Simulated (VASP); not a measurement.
OSZICAR of a VASP run on CoGa (CsCl type):

File OSZICAR:
```
       N       E                     dE             d eps       ncg     rms          rms(c)
DAV:   1     0.944572127875E+02    0.94457E+02   -0.10600E+04  2744   0.266E+03
DAV:   2    -0.816759156838E+01   -0.10262E+03   -0.10018E+03  2590   0.350E+02
DAV:   3    -0.124468399743E+02   -0.42792E+01   -0.42695E+01  2877   0.792E+01
DAV:   4    -0.125108314671E+02   -0.63991E-01   -0.63982E-01  3511   0.879E+00
DAV:   5    -0.125121857959E+02   -0.13543E-02   -0.13543E-02  2996   0.112E+00    0.123E+01
DAV:   6    -0.126809429375E+02   -0.16876E+00   -0.18000E+01  2885   0.623E+01    0.820E+00
DAV:   7    -0.114367902772E+02    0.12442E+01   -0.66563E+00  2688   0.477E+01    0.306E+00
DAV:   8    -0.113811004961E+02    0.55690E-01   -0.23539E-01  3308   0.641E+00    0.650E-01
DAV:   9    -0.113750262967E+02    0.60742E-02   -0.14277E-02  3696   0.218E+00    0.114E-01
DAV:  10    -0.113747679199E+02    0.25838E-03   -0.45869E-04  3631   0.330E-01    0.660E-02
DAV:  11    -0.113747530961E+02    0.14824E-04   -0.71621E-05  3400   0.152E-01    0.101E-02
DAV:  12    -0.113747530895E+02    0.65097E-08   -0.33304E-06  2660   0.296E-02
   1 F= -.58632184E+01 E0= -.58636161E+01  d E =-.586322E+01
```

Question: Which electronic solver shows in the log?

Answer: It is blocked Davidson (ALGO = Normal, or the opening steps of other solvers). The INCAR had ALGO = Normal.

Question: How was spin treated?

Answer: Without spin polarisation: there is no mag entry.

Question: Can the final energy be trusted as converged?

Answer: The calculation finished and met its thresholds. It stopped with EDIFF = 1E-6, NELM = 100, NSW = 40 and EDIFFG = -0.02 after 1 ionic step (PBEsol GGA, plane waves, VASP's PBE PAW potentials (set 64)).

The compound is CoGa in the CsCl type structure. This run is itself a relaxation under an external pressure of 45 GPa (PSTRESS = 450), started from a cell already compressed. F and E0 in the last line therefore include the PV term: they are enthalpies, which is why they lie well above the energy of the last electronic step. The run is not spin-polarised, so no magnetic state was tried.
